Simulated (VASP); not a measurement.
# ZrAs (P-6m2) in VASP: further runs

The runs below take ZrAs through single point, with r2SCAN.

Everything below comes from runs of VASP 6.6.1. Logs are shortened: lines on timing, memory, paths and dates and some standing lists are left out, and cuts for length are marked.

## 1. The cell of the first run

Symmetry: P-6m2, No. 187, hexagonal system. The conventional cell has a = 3.687 Å, b = 3.687 Å, c = 3.516 Å, α = 90.00°, β = 90.00°, γ = 120.00°. Zr (site symmetry -6m2) has 6 As at 2.76 Å and 8 Zr at 3.52 to 3.69 Å within 3.7 Å. As (site symmetry -6m2) has 6 Zr at 2.76 Å and 8 As at 3.52 to 3.69 Å within 3.7 Å.

## 2. Single point, r2SCAN (20.69 Å³/atom)

File POSCAR:

```
ZrAs
1.0
    3.6865568004      0.0000000000      0.0000000000
   -1.8432784002      3.1926518416      0.0000000000
    0.0000000000      0.0000000000      3.5159767749
Zr As
1 1
Direct
    0.0000000000      0.0000000000      0.0000000000
    0.6666666667      0.3333333333      0.5000000000
```

File INCAR.step1:

```
SYSTEM = ZrAs
  PREC = Accurate
  ENCUT = 550
  ISMEAR = 0
  SIGMA = 0.05
  LREAL = .False.
  LASPH = .True.
  NELM = 120
  NBANDS = 16
  GGA = PE
  ALGO = Normal
  EDIFF = 1E-5
  LWAVE = .True.
  LCHARG = .False.
  GGA_COMPAT = .False.
```

File INCAR.step2:

```
SYSTEM = ZrAs
  PREC = Accurate
  ENCUT = 550
  EDIFF = 1E-6
  ISMEAR = 0
  SIGMA = 0.05
  LREAL = .False.
  LASPH = .True.
  NELM = 120
  ALGO = Normal
  ISIF = 2
  LWAVE = .False.
  LCHARG = .False.
  METAGGA = R2SCAN
  LMIXTAU = .True.
  NBANDS = 16
  ISTART = 1
  GGA_COMPAT = .False.
```

File KPOINTS:

```
regular mesh
0
Gamma
  10 10 10
  0 0 0
```

Potentials or basis: VASP PAW PBE potentials, release 64 (Zr_sv, As).

Command:

```
cat potpaw_PBE.64/Zr_sv/POTCAR potpaw_PBE.64/As/POTCAR > POTCAR
cp INCAR.step1 INCAR
mpirun -np 1 vasp_std > vasp.out
cp INCAR.step2 INCAR
mpirun -np 1 vasp_std > vasp.out
```

OUTCAR:

```text
SYSTEM = ZrAs
   PREC = Accurate
   ENCUT = 550
   EDIFF = 1E-6
   ISMEAR = 0
   LREAL = .False.
   LASPH = .True.
   NELM = 120
   ISIF = 2
   METAGGA = R2SCAN
   ISTART = 1

 ion  position               nearest neighbor table
   1  0.000  0.000  0.000-   2 2.76   2 2.76   2 2.76   2 2.76   2 2.76   2 2.76
   2  0.667  0.333  0.500-   1 2.76   1 2.76   1 2.76   1 2.76   1 2.76   1 2.76

  LATTYP: Found a hexagonal cell.
 ALAT       =     3.6865568004
 C/A-ratio  =     0.9537291747

  Lattice vectors:

 A1 = (   3.6865568004,   0.0000000000,   0.0000000000)
 A2 = (  -1.8432784002,   3.1926518416,   0.0000000000)
 A3 = (   0.0000000000,   0.0000000000,   3.5159767749)

Analysis of symmetry for initial positions (statically):
=====================================================================
 Subroutine PRICEL returns:
 Original cell was already a primitive cell.

 Routine SETGRP: Setting up the symmetry group for a
 hexagonal supercell.

 Subroutine GETGRP returns: Found 12 space group operations
 (whereof 12 operations were pure point group operations)
 out of a pool of 24 trial point group operations.

The static configuration has the point symmetry D_3h.

Analysis of symmetry for dynamics (positions and initial velocities):
=====================================================================
 Subroutine PRICEL returns:
 Original cell was already a primitive cell.

 Routine SETGRP: Setting up the symmetry group for a
 hexagonal supercell.

 Subroutine GETGRP returns: Found 12 space group operations
 (whereof 12 operations were pure point group operations)
 out of a pool of 24 trial point group operations.

The dynamic configuration has the point symmetry D_3h.

 Subroutine INISYM returns: Found 12 space group operations
 (whereof 12 operations are pure point group operations),
 and found     1 'primitive' translations

----------------------------------------------------------------------------------------

                                     Primitive cell

  volume of cell :      41.3827

  direct lattice vectors                    reciprocal lattice vectors
     3.686556800  0.000000000  0.000000000     0.271255823  0.156609623  0.000000000
    -1.843278400  3.192651842  0.000000000     0.000000000  0.313219245  0.000000000
     0.000000000  0.000000000  3.515976775     0.000000000  0.000000000  0.284415986

  length of vectors
     3.686556800  3.686556800  3.515976775     0.313219245  0.313219245  0.284415986

  position of ions in fractional coordinates (direct lattice)
     0.000000000  0.000000000  0.000000000
     0.666666667  0.333333333  0.500000000

  ion indices of the primitive-cell ions
   primitive index   ion index
                 1           1
                 2           2

----------------------------------------------------------------------------------------

 KPOINTS: regular mesh

Automatic generation of k-mesh.
 Grid dimensions read from file:
 generate k-points for:   10   10   10

 Generating k-lattice:

  Cartesian coordinates                     Fractional coordinates (reciprocal lattice)
     0.027125582  0.015660962  0.000000000     0.100000000  0.000000000  0.000000000
     0.000000000  0.031321925  0.000000000     0.000000000  0.100000000  0.000000000
     0.000000000  0.000000000  0.028441599     0.000000000  0.000000000  0.100000000

  Length of vectors
     0.031321925  0.031321925  0.028441599

  Shift w.r.t. Gamma in fractional coordinates (k-lattice)
     0.000000000  0.000000000  0.000000000

 Subroutine IBZKPT returns following result:
 ===========================================

 Found     84 irreducible k-points:

 Following reciprocal coordinates:
            Coordinates               Weight
  0.000000  0.000000  0.000000      1.000000
  0.100000  0.000000  0.000000      6.000000
  0.200000  0.000000  0.000000      6.000000
  0.300000  0.000000  0.000000      6.000000
  0.400000 -0.000000  0.000000      6.000000
  0.500000  0.000000  0.000000      3.000000
[... 16 lines left out ...]
  0.300000  0.100000  0.100000     24.000000
  0.400000  0.100000  0.100000     24.000000
 [... further k-points ...]
   k-points           NKPTS =     84   k-points in BZ     NKDIM =     84   number of bands    NBANDS=     16
   number of dos      NEDOS =    301   number of ions     NIONS =      2
   total plane-waves  NPLWV =  21952
   dimension x,y,z NGX =    28 NGY =   28 NGZ =   28
   dimension x,y,z NGXF=    56 NGYF=   56 NGZF=   56
   ions per type =               1   1
   NGX,Y,Z   is equivalent  to a cutoff of  12.63, 12.63, 13.24 a.u.
   NGXF,Y,Z  is equivalent  to a cutoff of  25.25, 25.25, 26.48 a.u.
 SYSTEM =  ZrAs
   PREC   = accura    normal or accurate (medium, high low for compatibility)
   ISTART =      1    job   : 0-new  1-cont  2-samecut
   ICHARG =      0    charge: 1-file 2-atom 10-const
   ISPIN  =      1    spin polarized calculation?
   LNONCOLLINEAR =      F non collinear calculations
   LSORBIT =      F    spin-orbit coupling
   LASPH  =      T    aspherical Exc in radial PAW
   ENCUT  =  550.0 eV  40.42 Ry    6.36 a.u.   7.05  7.05  6.72*2*pi/ulx,y,z
   NELM   =    120;   NELMIN=  2; NELMDL=  0     # of ELM steps
   EDIFF  = 0.1E-05   stopping-criterion for ELM
   LREAL  =      F    real-space projection
   EDIFFG = 0.1E-04   stopping-criterion for IOM
   NSW    =      0    number of steps for IOM
   IBRION =     -1    ionic relax: 0-MD 1-quasi-New 2-CG
   NFREE  =      0    steps in history (QN), initial steepest desc. (CG)
   ISIF   =      2    stress and relaxation
   ISYM   =      2    0-nonsym 1-usesym 2-fastsym
   POTIM  = 0.5000    time-step for ionic-motion
   TEBEG  =    0.0;   TEEND  =   0.0 temperature during run
   PSTRESS=    0.0 pullay stress
   NELECT =      17.0000    total number of electrons
   NUPDOWN=      -1.0000    fix difference up-down
   EMIN   =  10.00;   EMAX   =-10.00  energy-range for DOS
   EFERMI =   0.00;   METHOD = LEGACY
   ISMEAR =     0;   SIGMA  =   0.05  broadening in eV -4-tet -1-fermi 0-gaus
   EFERMI_NEDOS =   21; number of points for ismear=-14 and -15
   IALGO  =     38    algorithm
   IMIX   =      4    mixing-type and parameters
     AMIX     =   0.40;   BMIX     =  1.00
     AMIX_MAG =   1.60;   BMIX_MAG =  1.00
  volume/ion in A,a.u.               =      20.69       139.63
  Fermi-wavevector in a.u.,A,eV,Ry     =   1.216984  2.299767 20.150919  1.481051
  Thomas-Fermi vector in A             =   2.352320
   LORBIT       =      0    0 simple, 1 ext, 2 COOP (PROOUT), +10 PAW based schemes
   METAGGA = R2SCAN    functional components
   LHFCALC =     F    Hartree Fock is set to
   AEXX    =    0.0000 exact exchange contribution
   IVDW    =     0    specifies the selected vdW correction
   LEPSILON=     F    determine dielectric tensor
   LRPA    =     F    only Hartree local field effects (RPA)
 non-spin polarized calculation
 Gauss-broadening in eV      SIGMA  =   0.05
  energy-cutoff  :      550.00
  volume of cell :       41.38
 maximum number of plane-waves:      1226
   NGX = 15   NGY = 15   NGZ = 13

 number of electron      17.0000000 magnetization

 Free energy of the ion-electron system (eV)
  ---------------------------------------------------
  ext. energy  EPLUGINS =         0.00000000
  ---------------------------------------------------
  free energy    TOTEN  =       -39.74717232 eV

  energy without entropy =      -39.74317104  energy(sigma->0) =      -39.74517168

 E-fermi :   7.7773     XC(G=0): -11.5226

 val. band max:        7.7680127149   @ k =   0.4000  -0.0000   0.3000
 cond. band min:       7.7802426557   @ k =   0.2000   0.2000   0.3000
 fundamental gap:      0.0122299408
 Fermi energy:         7.7772686256

 k-point     1 :       0.0000    0.0000    0.0000
  band No.  band energies     occupation
      1     -42.9847      2.00000
      2     -20.2832      2.00000
      3     -20.2832      2.00000
      4     -20.1620      2.00000
      5      -4.8713      2.00000
      6       5.9625      2.00000
[... 8 lines left out ...]
     15      16.7787      0.00000
     16      17.5141      0.00000

 k-point     2 :       0.1000    0.0000    0.0000
  band No.  band energies     occupation
      1     -42.9829      2.00000
      2     -20.3075      2.00000
      3     -20.2886      2.00000
      4     -20.1585      2.00000
      5      -4.7447      2.00000
      6       5.4592      2.00000
[... 8 lines left out ...]
     15      16.5585      0.00000
     16      18.0005      0.00000

 k-point     3 :       0.2000    0.0000    0.0000
  band No.  band energies     occupation
      1     -42.9781      2.00000
      2     -20.3705      2.00000
      3     -20.3027      2.00000
      4     -20.1494      2.00000
      5      -4.3927      2.00000
      6       4.4994      2.00000
[... 8 lines left out ...]
     15      16.6888      0.00000
     16      18.9041      0.00000

 k-point     4 :       0.3000    0.0000    0.0000
  band No.  band energies     occupation
      1     -42.9722      2.00000
      2     -20.4471      2.00000
      3     -20.3202      2.00000
      4     -20.1382      2.00000
      5      -3.9035      2.00000
      6       3.5161      2.00000
[... 8 lines left out ...]
     15      17.6712      0.00000
     16      18.4533      0.00000

 k-point     5 :       0.4000   -0.0000    0.0000
  band No.  band energies     occupation
      1     -42.9675      2.00000
      2     -20.5081      2.00000
      3     -20.3342      2.00000
      4     -20.1291      2.00000
      5      -3.4419      2.00000
      6       2.7607      2.00000
[... 8 lines left out ...]
     15      16.8551      0.00000
     16      19.8035      0.00000

 k-point     6 :       0.5000    0.0000    0.0000
  band No.  band energies     occupation
      1     -42.9656      2.00000
      2     -20.5312      2.00000
      3     -20.3396      2.00000
      4     -20.1256      2.00000
      5      -3.2424      2.00000
      6       2.4655      2.00000
[... 8 lines left out ...]
     15      16.3704      0.00000
     16      20.0340      0.00000

 k-point     7 :       0.1000    0.1000    0.0000
  band No.  band energies     occupation
      1     -42.9796      2.00000
      2     -20.3494      2.00000
      3     -20.3001      2.00000
      4     -20.1522      2.00000
      5      -4.5051      2.00000
      6       4.7961      2.00000
[... 8 lines left out ...]
     15      16.5209      0.00000
     16      18.6404      0.00000

 k-point     8 :       0.2000    0.1000    0.0000
  band No.  band energies     occupation
      1     -42.9743      2.00000
      2     -20.4150      2.00000
      3     -20.3201      2.00000
      4     -20.1421      2.00000
      5      -4.0819      2.00000
      6       3.9234      2.00000
[... 8 lines left out ...]
     15      16.9548      0.00000
     16      18.9042      0.00000

 k-point     9 :       0.3000    0.1000    0.0000
  band No.  band energies     occupation
      1     -42.9689      2.00000
      2     -20.4793      2.00000
      3     -20.3402      2.00000
      4     -20.1319      2.00000
      5      -3.5973      2.00000
      6       3.1296      2.00000
[... 8 lines left out ...]
     15      17.5958      0.00000
     16      18.8685      0.00000
[... 172 lines left out ...]
 k-point    19 :       0.4000   -0.0000    0.1000
  band No.  band energies     occupation
      1     -42.9658      2.00000
      2     -20.5033      2.00000
      3     -20.3311      2.00000
      4     -20.1541      2.00000
      5      -3.3916      2.00000
      6       2.8392      2.00000
[... 8 lines left out ...]
     15      16.5278      0.00000
     16      19.3420      0.00000

 k-point    20 :       0.5000    0.0000    0.1000
  band No.  band energies     occupation
      1     -42.9640      2.00000
      2     -20.5261      2.00000
      3     -20.3364      2.00000
      4     -20.1503      2.00000
      5      -3.2055      2.00000
      6       2.5474      2.00000
[... 8 lines left out ...]
     15      16.4600      0.00000
     16      19.6204      0.00000

 k-point    21 :       0.1000    0.1000    0.1000
  band No.  band energies     occupation
      1     -42.9779      2.00000
      2     -20.3463      2.00000
      3     -20.2974      2.00000
      4     -20.1794      2.00000
      5      -4.3957      2.00000
      6       4.8920      2.00000
[... 8 lines left out ...]
     15      16.4922      0.00000
     16      18.3105      0.00000

 k-point    22 :       0.2000    0.1000    0.1000
  band No.  band energies     occupation
      1     -42.9726      2.00000
      2     -20.4112      2.00000
      3     -20.3172      2.00000
      4     -20.1682      2.00000
      5      -3.9941      2.00000
      6       4.0185      2.00000
[... 8 lines left out ...]
     15      16.7444      0.00000
     16      18.3993      0.00000

 k-point    23 :       0.3000    0.1000    0.1000
  band No.  band energies     occupation
      1     -42.9673      2.00000
      2     -20.4748      2.00000
      3     -20.3371      2.00000
      4     -20.1571      2.00000
      5      -3.5373      2.00000
      6       3.2182      2.00000
[... 8 lines left out ...]
     15      16.9722      0.00000
     16      18.7257      0.00000

 k-point    24 :       0.4000    0.1000    0.1000
  band No.  band energies     occupation
      1     -42.9640      2.00000
      2     -20.5136      2.00000
      3     -20.3494      2.00000
      4     -20.1503      2.00000
      5      -3.2142      2.00000
      6       2.7237      2.00000
[... 8 lines left out ...]
     15      16.8167      0.00000
     16      19.4170      0.00000

 [... further k-points ...]

------------------------ aborting loop because EDIFF is reached ----------------------------------------

  FORCE on cell =-STRESS in cart. coord.  units (eV):
  Direction    XX          YY          ZZ          XY          YZ          ZX
  --------------------------------------------------------------------------------------
  -------------------------------------------------------------------------------------
  Total        0.0689357      0.0689357      0.0670764      0.0000000      0.0000000      0.0000000
  in kB        2.6689228      2.6689228      2.5969398      0.0000000      0.0000000      0.0000000
  external PRESSURE =       2.6449285 kB  Pullay stress =       0.0000000 kB

 VOLUME and BASIS-vectors are now :
 -----------------------------------------------------------------------------
  energy-cutoff  :      550.00
  volume of cell :       41.38
      direct lattice vectors                 reciprocal lattice vectors
     3.686556800  0.000000000  0.000000000     0.271255823  0.156609623  0.000000000
    -1.843278400  3.192651842  0.000000000     0.000000000  0.313219245  0.000000000
     0.000000000  0.000000000  3.515976775     0.000000000  0.000000000  0.284415986

 POSITION                                       TOTAL-FORCE (eV/Angst)
 -----------------------------------------------------------------------------------
      0.00000      0.00000      0.00000         0.000000      0.000000      0.000000
      1.84328      1.06422      1.75799        -0.000000      0.000000      0.000000
 -----------------------------------------------------------------------------------
    total drift:                                0.000000     -0.000000      0.000000

  FREE ENERGIE OF THE ION-ELECTRON SYSTEM (eV)
  ---------------------------------------------------
  free  energy   TOTEN  =       -39.7471723199 eV

  energy  without entropy=      -39.7431710360  energy(sigma->0) =      -39.74517168
```

Run time: 2.8 min. Hardware: 1 thread of Intel Xeon 8481C, shared host; peak memory 0.21 GiB.

What came out:

```yaml
Free_energy: -39.7472 eV
Pressure: 0.3 GPa
Band_gap_on_the_k_mesh: zero (an odd number of electrons rules out a gap without spin polarisation)
```

Caveat: the PAW data sets were made with another functional, which shifts forces and pressure a little; an odd number of electrons without spin polarisation forces a metal; a magnetic or distorted state may lie lower.

[end of part 1 of 2]
